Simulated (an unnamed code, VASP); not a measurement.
# HfCr in two plane-wave programs

Aim: how closely do two programs agree when they are given the same cell, functional and k mesh? The cell is invented: As first built, before any earlier steps moved the atoms (in the runner's words): it takes the HfTi structure with some of its atoms replaced by other elements, volume scaled by an estimate. It may not be a known or stable phase. The cell is taken from a series of VASP runs on this material, whose earlier steps may have relaxed, scaled or displaced it; both programs get it as it stands. Other levels of theory on this material are compared in a session of their own.

Calculated with the unnamed code; plane waves, with VASP 6.6.1 beside it; band structure at r2SCAN.

## (1) Set-up

Symmetry: P-6m2, No. 187, hexagonal system. Conventional cell: a = 3.112 Å, b = 3.112 Å, c = 4.471 Å, α = 90.00°, β = 90.00°, γ = 120.00°. Nearest to Hf lie 6 Cr at 2.87 Å and 6 Hf at 3.11 Å. Nearest to Cr lie 6 Hf at 2.87 Å and 6 Cr at 3.11 Å. As first built, before any earlier steps moved the atoms (in the runner's words): sites of the HfTi structure (space group 187) filled with other elements, volume scaled by an estimate. Farther neighbours are not listed.

Structure file:

```cif
data_structure
_symmetry_space_group_name_H-M 'P 1'
_symmetry_Int_Tables_number 1
_cell_length_a 3.1122
_cell_length_b 3.1122
_cell_length_c 4.4709
_cell_angle_alpha 90.000
_cell_angle_beta 90.000
_cell_angle_gamma 120.000
_cell_volume 37.50
loop_
_atom_site_label
_atom_site_type_symbol
_atom_site_fract_x
_atom_site_fract_y
_atom_site_fract_z
_atom_site_occupancy
Hf1 Hf 0.66667 0.33333 0.50000 1
Cr2 Cr 0.33333 0.66667 0.00000 1
```

## (2) the unnamed code: band structure, r2SCAN

The unnamed code runs on its default PAW (the set named soft_2) files.

A single point gives forces, pressure and levels at one fixed geometry, so differences don't come from the geometry; what else differs is listed under the comparison.

The input, input.yaml:

```yaml
crystal:
  lattice:
    - [3.1122324835, 0.0, 0.0]
    - [-1.5561162418, 2.6952733274, 0.0]
    - [0.0, 0.0, 4.4709310755]
  atoms:
    - { symbol: Hf, position: [0.66666667, 0.33333333, 0.5], spin: -0.39 }
    - { symbol: Cr, position: [0.33333333, 0.66666667, 0.0], spin: 3.166 }
hamiltonian:
  xc: r2scan
  pseudopotentials: { kind: paw }
magnetization:
  spin_polarized: true
kpoints:
  mp_grid: { grid: [8, 8, 5] }
  band_path:
    path:
      - [0.0, 0.0, 0.0]
      - [0.13333, 0.0, 0.0]
      - [0.3, 0.0, 0.0]
      - [0.46667, 0.0, 0.0]
      - [0.46667, 0.06667, 0.0]
      - [0.41111, 0.17778, 0.0]
      - [0.35556, 0.28889, 0.0]
      - [0.28889, 0.28889, 0.0]
      - [0.17778, 0.17778, 0.0]
      - [0.06667, 0.06667, 0.0]
      - [0.0, 0.0, 0.03333]
      - [0.0, 0.0, 0.2]
      - [0.0, 0.0, 0.36667]
      - [0.0, 0.0, 0.5]
      - [0.16667, 0.0, 0.5]
      - [0.3, 0.0, 0.5]
      - [0.46667, 0.0, 0.5]
      - [0.46667, 0.06667, 0.5]
      - [0.41111, 0.17778, 0.5]
      - [0.35556, 0.28889, 0.5]
      - [0.28889, 0.28889, 0.5]
      - [0.17778, 0.17778, 0.5]
      - [0.06667, 0.06667, 0.5]
      - [0.5, 0.0, 0.46667]
      - [0.5, 0.0, 0.3]
      - [0.5, 0.0, 0.13333]
      - [0.33333, 0.33333, 0.0]
      - [0.33333, 0.33333, 0.16667]
      - [0.33333, 0.33333, 0.33333]
      - [0.33333, 0.33333, 0.5]
    npoints: 1
scf:
  occupations: { method: gaussian, width: 0.05 }
  n_extra_bands: 10
output:
  forces: true
  stress: true
  eigenvalues: true
  write_density: true
  write_potential: true
  elf: true
  volumetric_format: npy
```

The run is started by

```sh
$ dft run input.yaml --threads 2 --pin off --max-ram 4608MiB --backend cpu --events-out ev --progress --plain --runs-dir out
```

Numbers of over 12 decimals in the logs are rounded to 6 here.

The log of the run:

```text
scf.n_extra_bands = 10 over 20 filled bands (N_el = 40.0): the run solves 30 bands
Engine: dft, aarch64-unknown-linux-gnu
Pseudopotentials: kind: paw
Pseudopotential: Hf, paw, valence charge 26, recommended cutoff 500 eV (meta_gga), Hf.paw
Pseudopotential: Cr, paw, valence charge 14, recommended cutoff 500 eV (meta_gga), Cr.paw
Functional definition: r2SCAN
  parameter k0 = 0.174
  parameter k1 = 0.065
  parameter a1 = 4.9479
  exchange = r2scan_x(k0 = k0, k1 = k1, a1 = a1)
  correlation = r2scan_c
Crystal: 2 atoms, lattice volume = 37.504 Å³
Basis set: ecut = 500 eV, 917 PW (Γ), exchange–correlation on 96×96×144 points (64 copies of the dense FFT grid, shifted against one another)
Bands: 30, of which v1, the nominal top of the filled ones, is band 20 counted from 1 (19 counted from 0)
Symmetry: 12 space group operations
Space group: P-6m2 (ITA 187), of the structure as read, at distance tolerance 3.3e-5 Å
Magnetic group: BNS 187.209 (UNI 1439), of the structure as read, at distance tolerance 3.3e-5 Å
k-points: 30 of 320 (time reversal used)
Non-local potential: Hf, projectors of the file, l = 0: 3, l = 1: 2, l = 2: 2, l = 3: 3
Non-local potential: Cr, projectors of the file, l = 0: 3, l = 1: 2, l = 2: 3, l = 3: 1
PAW form: soft (Blöchl's): semilocal exchange-correlation on the pseudo side does not see the compensation charge
PAW frozen core: Hf, regenerated for the run's functional (the file was generated under x = pbe(κ = 0.804, μ = 0.219515), c = pbe(β = 0.066725))
PAW frozen core: Cr, regenerated for the run's functional (the file was generated under x = pbe(κ = 0.804, μ = 0.219515), c = pbe(β = 0.066725))
PAW one-centre angular grid: Hf, 974 points (default); XC on 160 Gauss nodes
PAW one-centre angular grid: Cr, 590 points (default); XC on 160 Gauss nodes
Initial density: superposition of atomic densities (chi_scale 0.1, normalization cell)
Starting moments: Σ|m| = 3.556 μB on 2 of 2 sites
Initial wavefunctions: pseudopotential atomic-orbital guess
Functional: x = r2scan, c = r2scan; τ floored in thin density (d = 2e-4 eV/Å³)
SCF iter   1: F=—  HF=-19115.326517 eV  |F-HF|=—  |Δ(HF+E_count)|=         —  Δρ=6.81e-2 (↑6.81e-2 ↓4.58e-2)  dr2=5.49e0  dr2_τ=2.57e-2  dr2_m=7.31e-2  M=2.418 μB ∫|m|=3.119 μB  β_m=1.00  ethr=3.10e-3  ⟨swp⟩=4.5  Hψ=6377  notcnv=0  defer=8
Mixer restart at iter 1: flushing history
preconditioner: auto → Kerker (q_TF=auto, 2.758 Å⁻¹)  [metal: Δε(μ)=0.035 eV  Ē_g=18.538 eV  σ=0.050 eV  W_gap=0.35  n_scr=20 (ndim 8)  ℏωp=33.2 eV  f_vac=0.000  D(μ)=2.15/eV (n_scr^D=22)]
spin=Collinear: Kerker preconditioning applied to the charge; magnetization (m = ρ↑ − ρ↓) channel mixes plain (no charge-response kernel on spin).
SCF iter   2: F=—  HF=-19115.044824 eV  |F-HF|=—  |Δ(HF+E_count)|=   2.82e-1  Δρ=3.93e-2 (↑2.34e-2 ↓3.93e-2)  dr2=1.85e0  dr2_τ=6.69e-3  dr2_m=3.33e-2  M=2.415 μB ∫|m|=3.290 μB  β_m=1.00  ethr=3.10e-3  ⟨swp⟩=2.5  Hψ=3819  notcnv=0  defer=194  κ⁻¹=1.0e0(r=1)
SCF iter   3: F=—  HF=-19114.864144 eV  |F-HF|=—  |Δ(HF+E_count)|=   1.81e-1  Δρ=1.35e-2 (↑1.35e-2 ↓1.31e-2)  dr2=1.90e-1  dr2_τ=3.70e-3  dr2_m=5.55e-3  M=2.453 μB ∫|m|=3.509 μB  β_m=1.00  ethr=3.10e-3  ⟨swp⟩=2.2  Hψ=3086  notcnv=0  defer=190  κ⁻¹=6.5e-2(r=2)
SCF iter   4: F=—  HF=-19114.892648 eV  |F-HF|=—  |Δ(HF+E_count)|=         —  Δρ=1.82e-2 (↑1.82e-2 ↓1.04e-2)  dr2=8.18e-2  dr2_τ=3.43e-3  dr2_m=4.07e-2  M=2.669 μB ∫|m|=3.775 μB  β_m=1.00  ethr=4.75e-4  ⟨swp⟩=2.2  Hψ=2613  notcnv=0  defer=190
Mixer restart at iter 4: flushing history
SCF iter   5: F=—  HF=-19114.899923 eV  |F-HF|=—  |Δ(HF+E_count)|=   7.28e-3  Δρ=9.46e-3 (↑9.46e-3 ↓6.50e-3)  dr2=4.78e-2  dr2_τ=1.40e-3  dr2_m=3.72e-3  M=2.740 μB ∫|m|=3.860 μB  β_m=1.00  ethr=2.04e-4  ⟨swp⟩=2.3  Hψ=2428  notcnv=0  defer=190  κ⁻¹=1.0e0(r=1)
SCF iter   6: F=—  HF=-19114.922703 eV  |F-HF|=—  |Δ(HF+E_count)|=   2.28e-2  Δρ=4.24e-3 (↑3.71e-3 ↓4.24e-3)  dr2=1.64e-2  dr2_τ=3.58e-4  dr2_m=1.50e-4  M=2.805 μB ∫|m|=3.930 μB  β_m=1.00  ethr=1.19e-4  ⟨swp⟩=2.5  Hψ=2987  notcnv=0  defer=190  κ⁻¹=6.2e-2(r=2)
SCF iter   7: F=—  HF=-19114.939957 eV  |F-HF|=—  |Δ(HF+E_count)|=   1.73e-2  Δρ=1.95e-3 (↑1.95e-3 ↓1.58e-3)  dr2=1.35e-3  dr2_τ=5.81e-5  dr2_m=6.03e-4  M=2.820 μB ∫|m|=3.935 μB  β_m=1.00  ethr=4.09e-5  ⟨swp⟩=2.2  Hψ=3469  notcnv=0  defer=190  κ⁻¹=3.5e-3(r=3)
SCF iter   8: F=—  HF=-19114.938373 eV  |F-HF|=—  |Δ(HF+E_count)|=   1.58e-3  Δρ=1.87e-3 (↑1.87e-3 ↓1.14e-3)  dr2=1.10e-3  dr2_τ=3.34e-5  dr2_m=6.57e-4  M=2.814 μB ∫|m|=3.906 μB  β_m=1.00  ethr=3.38e-6  ⟨swp⟩=2.0  Hψ=3437  notcnv=0  defer=190  κ⁻¹=3.3e-3(r=4)
[...]
SCF iter  10: F=—  HF=-19114.939356 eV  |F-HF|=—  |Δ(HF+E_count)|=   6.34e-4  Δρ=4.03e-4 (↑2.30e-4 ↓4.03e-4)  dr2=4.69e-5  dr2_τ=1.96e-6  dr2_m=2.32e-5  M=2.815 μB ∫|m|=3.910 μB  β_m=1.00  ethr=1.66e-6  ⟨swp⟩=2.0  Hψ=3228  notcnv=0  defer=190  κ⁻¹=5.7e-5(r=6)
SCF iter  11: F=—  HF=-19114.939424 eV  |F-HF|=—  |Δ(HF+E_count)|=   6.76e-5  Δρ=2.80e-4 (↑2.80e-4 ↓1.79e-4)  dr2=6.55e-5  dr2_τ=8.95e-7  dr2_m=4.40e-6  M=2.815 μB ∫|m|=3.915 μB  β_m=1.00  ethr=1.17e-7  ⟨swp⟩=2.0  Hψ=2978  notcnv=0  defer=190  κ⁻¹=4.2e-5(r=7)
SCF iter  12: F=—  HF=-19114.939469 eV  |F-HF|=—  |Δ(HF+E_count)|=   4.55e-5  Δρ=1.48e-4 (↑1.22e-4 ↓1.48e-4)  dr2=3.87e-5  dr2_τ=3.26e-7  dr2_m=3.34e-7  M=2.816 μB ∫|m|=3.917 μB  β_m=1.00  ethr=1.17e-7  ⟨swp⟩=2.0  Hψ=2284  notcnv=0  defer=190  κ⁻¹=7.0e-6(r=8)
SCF iter  13: F=—  HF=-19114.939474 eV  |F-HF|=—  |Δ(HF+E_count)|=   4.70e-6  Δρ=6.74e-5 (↑5.85e-5 ↓6.74e-5)  dr2=3.10e-6  dr2_τ=5.93e-8  dr2_m=7.65e-7  M=2.816 μB ∫|m|=3.916 μB  β_m=1.00  ethr=9.67e-8  ⟨swp⟩=1.6  Hψ=1960  notcnv=0  defer=190  κ⁻¹=8.4e-6(r=8)
SCF iter  14: F=—  HF=-19114.939478 eV  |F-HF|=—  |Δ(HF+E_count)|=   3.50e-6  Δρ=4.02e-5 (↑4.02e-5 ↓1.67e-5)  dr2=7.72e-7  dr2_τ=1.50e-8  dr2_m=1.34e-7  M=2.816 μB ∫|m|=3.917 μB  β_m=1.00  ethr=7.74e-9  ⟨swp⟩=2.0  Hψ=2994  notcnv=0  defer=190  κ⁻¹=7.5e-6(r=8)
SCF iter  15: F=—  HF=-19114.939479 eV  |F-HF|=—  |Δ(HF+E_count)|=   1.01e-6  Δρ=1.02e-5 (↑1.02e-5 ↓8.08e-6)  dr2=7.31e-8  dr2_τ=1.20e-9  dr2_m=7.54e-9  M=2.816 μB ∫|m|=3.917 μB  β_m=1.00  ethr=1.93e-9  ⟨swp⟩=2.0  Hψ=2995  notcnv=0  defer=190  κ⁻¹=3.4e-6(r=8)
SCF iter  16: F=—  HF=-19114.939479 eV  |F-HF|=—  |Δ(HF+E_count)|=   3.55e-7  Δρ=9.43e-6 (↑9.43e-6 ↓6.09e-6)  dr2=1.06e-7  dr2_τ=9.42e-10  dr2_m=2.30e-9  M=2.816 μB ∫|m|=3.917 μB  β_m=1.00  ethr=1.83e-10  ⟨swp⟩=2.0  Hψ=2995  notcnv=0  defer=190  κ⁻¹=3.5e-6(r=8)
SCF iter  17: F=—  HF=-19114.939479 eV  |F-HF|=—  |Δ(HF+E_count)|=   1.04e-7  Δρ=5.47e-6 (↑5.47e-6 ↓3.49e-6)  dr2=1.68e-8  dr2_τ=4.04e-10  dr2_m=1.96e-9  M=2.816 μB ∫|m|=3.917 μB  β_m=1.00  ethr=1.83e-10  ⟨swp⟩=2.0  Hψ=2998  notcnv=0  defer=190  κ⁻¹=1.7e-6(r=8)
SCF iter  18: F=—  HF=-19114.939479 eV  |F-HF|=—  |Δ(HF+E_count)|=   2.68e-8  Δρ=4.37e-6 (↑4.37e-6 ↓1.61e-6)  dr2=8.76e-9  dr2_τ=1.74e-10  dr2_m=1.27e-9  M=2.816 μB ∫|m|=3.917 μB  β_m=1.00  ethr=4.20e-11  ⟨swp⟩=2.0  Hψ=2995  notcnv=0  defer=190  κ⁻¹=9.4e-6(r=8)
SCF iter  19: F=-19114.939479 eV  HF=-19114.939479 eV  |F-HF|=3.15e-8  |Δ(HF+E_count)|=   1.11e-8  Δρ=4.54e-6 (↑4.54e-6 ↓4.27e-6)  dr2=4.26e-8  dr2_τ=3.27e-10  dr2_m=2.06e-10  M=2.816 μB ∫|m|=3.917 μB  ethr=2.19e-11  ⟨swp⟩=9.3  Hψ=10628  notcnv=0
SCF 1 converged in 19 iterations: F = -19114.939479 eV  dr2 = 4.26e-8
  greatest PAW one-centre occupation: 1.000 electrons in one spin orbital (limit 2), on the Cr atom at site 1 (counted from 0), in its partial waves of l = 0
this state was not tested for a lower state beside it, because the mixer in use, unlike msr1, does not test its closes by its own steps (another_mixer; see scf.mixing.algorithm and scf.lower_state_search)
NSCF: frozen V_eff on 30 k-points
SCF converged after 19 iterations
Magnetization: 2.8160 μB (21.4080 up, 18.5920 down)
Absolute magnetization: 3.9222 μB (∫|ρ↑−ρ↓|, with the PAW one-centre terms)
Spin contamination: 0.4933 ħ² per cell (⟨S²⟩ above its minimum at these occupations)
Per-site moments (μB) at R_I (Å): [(-0.292832, 1.183089), (3.169920, 1.183089)]
Free energy (F): -19114.939479 eV
Harris-Foulkes:  -19114.939479 eV  (|F-HF|=3.15e-8)
Internal energy: -19114.937661 eV  (E = F + TS)
E sigma→0 (E₀):  -19114.938570 eV
Entropy (-TS):   -0.001818 eV (-0.909 meV/atom)
Fermi energy:    17.447507 eV
--- Per-component energies (eV) ---
  E_band       = -212.483567
  E_kinetic    = 767.630152
  E_local      = -6738.120517  (includes V_loc(G=0)·N_el)
  E_nonlocal   = -1164.492353
  E_hartree    = 3110.543691
  E_xc         = -419.771477
  E_vxc        = -491.984283  (∫ρ·V_xc dr)
  E_paw        = -8159.412243  (= ΣΔE_a)
  E_vpaw       = 1166.084239  (= ΣTr[D̂ρ^β])
  E_aug_tail   = 0.000219  (compensation charges beyond the density's cutoff)
  E_vtau       = 27.311344  (kinetic-family band-sum trace: ∫τ·v_τ [+ j·A + Jᵃ·Aᵃ] dr)
  E_ewald      = -6511.364328
  E_core_change = 0.049194  (= ΣΔE_core)
  E_smearing   = -0.001818  (= −TS)
  E_closure    = 0.000000  (closes the sum)
  Σ components = -19114.939479   (vs F -19114.939479, Δ=0.00e0)
--- Forces (eV/Å), atoms counted from 1 ---
  atom   1  Hf    -0.00000000     0.00000000    -0.00000000
  atom   2  Cr     0.00000000    -0.00000000     0.00000000
  max |Σ_I F_I| component: 1.85e-16 eV/Å
--- Stress (GPa, compression-positive) ---
        0.722897       0.000000       0.000000
        0.000000       0.722897      -0.000000
        0.000000      -0.000000       0.949880
  P = ⅓ Tr σ = 0.7986 GPa (7.986 kbar)
--- Band table (eV; the first three rows and the last of 60) ---
  k-point 0 ↑: bands = [... 16 lower, 13.8641, 16.0752, 16.0752, 16.2663, 16.2663, 18.0553, 18.8358, 19.6085, ... 6 higher]
  k-point 1 ↑: bands = [... 16 lower, 13.7941, 15.9682, 15.9682, 16.2701, 16.2701, 17.0441, 18.9519, 19.7842, ... 6 higher]
  k-point 2 ↑: bands = [... 16 lower, 13.0614, 15.9160, 15.9160, 16.0733, 16.1445, 16.1445, 18.7590, 20.1441, ... 6 higher]
  k-point 29 ↓: bands = [... 16 lower, 15.7656, 16.8247, 17.1046, 17.4351, 18.2738, 20.1995, 20.8633, 21.3569, ... 6 higher]
```

Elapsed: 20 s, on 2 threads of Arm Neoverse V2, shared host; peak memory 0.48 GiB; 38 s of CPU time.

In the SCF lines HF is the Harris–Foulkes energy and dr2 the Hartree energy of the density residual, in eV; the loop may stop once dr2 is under the threshold and the program's other checks hold. Hψ counts applications of the Hamiltonian.

(Continued in part 2 of 2.)

[Lines on the potential files, build, host, timing and source positions are cut from VASP's logs without a mark.]

[Logs are printed without paths, hosts, clocks, repeated set-up lines and the standing remarks that a program may print on its own settings, such as how far it seeks lower states.]

[Hosts, paths, dates, database ids (printed as entryN), source tags and the programs' standing remarks are cut or masked in the printed files.]
